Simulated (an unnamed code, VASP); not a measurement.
BeGeP2 in VASP and in the unnamed code

Contents of POSCAR:

```
BeGeP2
1.0
    1.8453208248      1.0737902440      5.9818405445
   -1.8307823904      1.0486089369      5.9818405445
   -0.0145384344     -2.1223991809      5.9818405445
Be Ge P
1 1 2
Direct
    1.0061155977      0.0085231556      0.0072767750
    0.4921727788      0.4931894977      0.4926557340
    0.3671706025      0.3657829905      0.3665059716
    0.8845410210      0.8825043563      0.8835615194
```

The input INCAR.step1:

```
PREC = Accurate
ENCUT = 520
ISMEAR = -1
SIGMA = 0.02
LREAL = F
LASPH = T
NELM = 100
NBANDS = 21
GGA = PE
ALGO = Normal
EDIFF = 1E-4
LWAVE = T
LCHARG = F
```

Contents of INCAR.step2:

```
PREC = Accurate
ENCUT = 520
EDIFF = 1E-6
ISMEAR = -1
SIGMA = 0.02
LREAL = F
LASPH = T
NELM = 100
ALGO = Normal
ISIF = 2
LWAVE = F
LCHARG = F
METAGGA = R2SCAN
LMIXTAU = T
NBANDS = 21
ISTART = 1
```

Contents of KPOINTS:

```
Automatic mesh
0
Gamma
  8 8 8
```

Input for the unnamed code:

```yaml
crystal:
  lattice:
    - [1.8453208248, 1.073790244, 5.9818405445]
    - [-1.8307823904, 1.0486089369, 5.9818405445]
    - [-0.0145384344, -2.1223991809, 5.9818405445]
  atoms:
    - { symbol: Be, position: [1.0061155977, 0.0085231556, 0.007276775] }
    - { symbol: Ge, position: [0.4921727788, 0.4931894977, 0.492655734] }
    - { symbol: P, position: [0.3671706025, 0.3657829905, 0.3665059716] }
    - { symbol: P, position: [0.884541021, 0.8825043563, 0.8835615194] }
kpoints:
  mp_grid: { grid: [8, 8, 8] }
  band_path:
    path:
      - [0.0, 0.0, 0.0]
      - [-0.5, -0.5, -0.5]
      - [-0.5, -0.1876480068, -0.8123519932]
      - [-0.1876480068, 0.1876480068, -0.5]
      - [0.0, 0.0, -0.5]
      - [0.0, 0.3438240034, -0.3438240034]
      - [-0.3438240034, 0.0, -0.6561759966]
      - [-0.5, 0.0, -0.5]
    npoints: 1
hamiltonian:
  xc: r2scan
scf:
  occupations: { method: fermi_dirac, width: 0.02 }
  n_extra_bands: 5
output:
  forces: true
  stress: true
  eigenvalues: true
```

Change from the starting cell: shear_xy strain +1.4%.

Alike in both runs: task single point; functional r2SCAN; k mesh 8 × 8 × 8; occupations fermi-dirac, width 0.02 eV; no spin polarisation.

```csv
,VASP,unnamed code
version,VASP 6.6.1,unnamed code
potentials or method,"VASP PAW PBE potentials, release 64 (Be, Ge_d, P)","plane waves, PAW"
plane-wave cutoff (eV),520,500
valence electrons in the cell,26,26
```

|  | VASP | unnamed code | unnamed code less VASP |
| --- | --- | --- | --- |
| pressure (GPa) | 0.0 | 0.0 | +0.05 |
| traceless stress, the component that is largest in VASP (GPa) | -0.98 | -0.98 | -0.002 |
| rms of the force components (eV/Å) | 0.011 | 0.000 | -0.0104 |

VASP's potentials were made for PBE, not for r2SCAN. Atom by atom the forces differ by 0.011 eV/Å (rms over components).
